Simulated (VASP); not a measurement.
# AcN (P6_3mc) in VASP: notebook, part 2 of 2

VASP 6.6.1. Earlier steps stand in the parts before.

## Step 5: Single point, PBEsol

This run uses another cell than the first one, of 28.31 Å³/atom.

The input, INCAR:

```
PREC = Accurate
ENCUT = 520
EDIFF = 1E-6
ISMEAR = 0
SIGMA = 0.05
LREAL = False
LASPH = True
NELM = 100
ALGO = Normal
ISIF = 2
LWAVE = False
LCHARG = True
GGA = PS
LELF = True
LVHAR = True
NBANDS = 24
```

The input, KPOINTS:

```
regular mesh
0
Gamma
  6 6 4
```

The input, POSCAR:

```
AcN
1.0
    4.3058219022      0.0000000000      0.0000000000
   -2.1529109512      3.7289511515      0.0000000000
    0.0000000000      0.0000000000      7.0519421308
Ac N
2 2
Direct
    0.6666666667      0.3333333333      0.0000000000
    0.3333333333      0.6666666667      0.5000000000
    0.6666666667      0.3333333333      0.6252000000
    0.3333333333      0.6666666667      0.1252000000
```

Potentials or basis: VASP PAW PBE potentials, release 64 (Ac, N).

The run is started by

```
$ cat potpaw_PBE.64/Ac/POTCAR potpaw_PBE.64/N/POTCAR > POTCAR
$ mpirun -np 1 vasp_std > vasp.out
```

OUTCAR:

```text
PREC = Accurate
   ENCUT = 520
   EDIFF = 1E-6
   ISMEAR = 0
   LREAL = False
   LASPH = True
   NELM = 100
   ISIF = 2
   GGA = PS

 ion  position               nearest neighbor table
   1  0.667  0.333  0.000-   4 2.64   4 2.64   4 2.64   3 2.64
   2  0.333  0.667  0.500-   3 2.64   3 2.64   3 2.64   4 2.64
   3  0.667  0.333  0.625-   2 2.64   2 2.64   2 2.64   1 2.64
   4  0.333  0.667  0.125-   1 2.64   1 2.64   1 2.64   2 2.64

  LATTYP: Found a hexagonal cell.
 ALAT       =     4.3058219022
 C/A-ratio  =     1.6377691161

  Lattice vectors:

 A1 = (   4.3058219022,   0.0000000000,   0.0000000000)
 A2 = (  -2.1529109512,   3.7289511515,   0.0000000000)
 A3 = (   0.0000000000,   0.0000000000,   7.0519421308)

Analysis of symmetry for initial positions (statically):
=====================================================================
 Subroutine PRICEL returns:
 Original cell was already a primitive cell.

 Routine SETGRP: Setting up the symmetry group for a
 hexagonal supercell.

 Subroutine GETGRP returns: Found 12 space group operations
[... 166 lines left out ...]

 E-fermi :   3.9386     XC(G=0):  -9.1989

 val. band max:        3.8252108479   @ k =   0.3333   0.1667   0.0000
 cond. band min:       4.0204747697   @ k =   0.0000   0.0000   0.0000
 fundamental gap:      0.1952639218
 Fermi energy:         3.9386007941

 k-point     1 :       0.0000    0.0000    0.0000
  band No.  band energies     occupation
      1     -29.9305      2.00000
      2     -29.8894      2.00000
      3     -10.8019      2.00000
      4      -9.5608      2.00000
      5      -9.5608      2.00000
      6      -9.4375      2.00000
[... 556 lines left out ...]
     23       9.4443      0.00000
     24       9.4443      0.00000

------------------------ aborting loop because EDIFF is reached ----------------------------------------

  FORCE on cell =-STRESS in cart. coord.  units (eV):
  Direction    XX          YY          ZZ          XY          YZ          ZX
  --------------------------------------------------------------------------------------
  -------------------------------------------------------------------------------------
  Total       -6.1051173     -6.1051173     -7.5776222      0.0000000      0.0000000      0.0000000
  in kB      -86.3879368    -86.3879368   -107.2240078      0.0000000      0.0000000      0.0000000
  external PRESSURE =     -93.3332938 kB  Pullay stress =       0.0000000 kB

 VOLUME and BASIS-vectors are now :
 -----------------------------------------------------------------------------
  energy-cutoff  :      520.00
  volume of cell :      113.23
      direct lattice vectors                 reciprocal lattice vectors
     4.305821902  0.000000000  0.000000000     0.232243698  0.134085961  0.000000000
    -2.152910951  3.728951152  0.000000000     0.000000000  0.268171923  0.000000000
     0.000000000  0.000000000  7.051942131     0.000000000  0.000000000  0.141804907

 POSITION                                       TOTAL-FORCE (eV/Angst)
 -----------------------------------------------------------------------------------
      2.15291      1.24298      0.00000         0.000000      0.000000      0.220310
     -0.00000      2.48597      3.52597        -0.000000      0.000000      0.220310
      2.15291      1.24298      4.40887         0.000000     -0.000000     -0.220310
     -0.00000      2.48597      0.88290        -0.000000      0.000000     -0.220310
 -----------------------------------------------------------------------------------
    total drift:                                0.000000     -0.000000      0.000210

  FREE ENERGIE OF THE ION-ELECTRON SYSTEM (eV)
  ---------------------------------------------------
  free  energy   TOTEN  =       -30.1304592786 eV

  energy  without entropy=      -30.1304281380  energy(sigma->0) =      -30.13044371
```

OSZICAR:

```text
N       E                     dE             d eps       ncg     rms          rms(c)
DAV:   1     0.363247533362E+03    0.36325E+03   -0.12455E+04  1008   0.121E+03
DAV:   2     0.258633480157E+02   -0.33738E+03   -0.32884E+03  1200   0.343E+02
DAV:   3    -0.336324509737E+02   -0.59496E+02   -0.55882E+02  1824   0.132E+02
DAV:   4    -0.372919327560E+02   -0.36595E+01   -0.36389E+01  1648   0.339E+01
DAV:   5    -0.374827729018E+02   -0.19084E+00   -0.19076E+00  1720   0.699E+00    0.214E+01
DAV:   6    -0.306074502091E+02    0.68753E+01   -0.46326E+01  1264   0.312E+01    0.197E+01
DAV:   7    -0.302961471759E+02    0.31130E+00   -0.74662E+00  1360   0.186E+01    0.107E+01
DAV:   8    -0.301998835010E+02    0.96264E-01   -0.19284E+00  1392   0.700E+00    0.208E+00
DAV:   9    -0.301266768800E+02    0.73207E-01   -0.30695E-01  1496   0.380E+00    0.664E-01
DAV:  10    -0.301319033994E+02   -0.52265E-02   -0.28179E-02  1328   0.869E-01    0.295E-01
DAV:  11    -0.301306913220E+02    0.12121E-02   -0.15201E-02  1784   0.558E-01    0.129E-01
DAV:  12    -0.301305448069E+02    0.14652E-03   -0.14820E-03  1544   0.250E-01    0.899E-02
DAV:  13    -0.301304615265E+02    0.83280E-04   -0.86674E-04  1800   0.147E-01    0.269E-02
DAV:  14    -0.301304595411E+02    0.19854E-05   -0.63941E-05  1520   0.479E-02    0.128E-02
DAV:  15    -0.301304601381E+02   -0.59700E-06   -0.12137E-05  1240   0.175E-02    0.109E-02
DAV:  16    -0.301304592786E+02    0.85949E-06   -0.25083E-06  1024   0.125E-02
   1 F= -.30130459E+02 E0= -.30130444E+02  d E =-.311406E-04
```

It took 37 s on 1 thread of Intel Xeon 6975P-C (Granite Rapids), shared host; peak memory 0.26 GiB.

Results:

```
Free energy            : -30.1305 eV
Pressure               : -9.3 GPa
Largest force          : 0.220 eV/Å
Band gap on the k mesh : 0.20 eV (least direct gap 1.12 eV)
```

Forces in eV/Å, atoms in the order of the input:
```
Ac   0.000  0.000  0.220
Ac   0.000  0.000  0.220
N    0.000  0.000 -0.220
N    0.000  0.000 -0.220
```

Stress tensor (GPa, compression positive):
```
 -8.64   0.00   0.00
  0.00  -8.64   0.00
  0.00   0.00 -10.72
```

Levels at points of the mesh, in eV from the valence-band top:
```tsv
k point	band 14	band 15	band 16	band 17	band 18	band 19
(0.00, 0.00, 0.00)	-0.99	-0.99	-0.93	0.20	2.83	3.54
(0.50, 0.00, 0.00)	-0.79	-0.02	0.00	2.17	2.46	3.00
(0.00, 0.00, 0.50)	-1.26	-1.26	-1.26	1.77	1.77	4.42
(0.50, 0.00, 0.50)	-0.54	-0.44	-0.44	2.64	2.64	3.62
```

Caveat: the cell stands under tension; the PAW data sets were made with another functional, which shifts forces and pressure a little; spin-orbit coupling is left out, which moves the levels of the heavy elements. A k mesh can miss the band edges.

## Step 6: Overview

| task | cell | k mesh | cutoff (eV) | gap on the mesh (eV) | pressure (GPa) |
| --- | --- | --- | --- | --- | --- |
| single point | a = 4.243, b = 4.243, c = 6.227 Å, angles 90.0, 90.0, 120.0°, 4 atoms, atomic positions A | 8 × 8 × 6 | 520 | none | -0.1 |
| relaxation of shape and atoms at fixed volume | relaxed from a = 4.205, b = 4.205, c = 6.341 Å, angles 90.0, 90.0, 120.0°, 4 atoms, atomic positions B | 8 × 8 × 6 | 600 | none | -0.2 |
| single point | a = 4.306, b = 4.306, c = 7.052 Å, angles 90.0, 90.0, 120.0°, 4 atoms, atomic positions C | 6 × 6 × 4 | 520 | 0.20 | -9.3 |

Alike in all rows: level PBEsol; potentials or basis VASP PAW PBE potentials, release 64 (Ac, N); no spin polarisation; smearing gaussian 0.05 eV.

Caveats: the PAW data sets were made with another functional, which shifts forces and pressure a little; spin-orbit coupling is left out, which moves the levels of the heavy elements; the cell stands under tension (at least some runs).

Absolute energies hang on the potentials; compare differences alone.
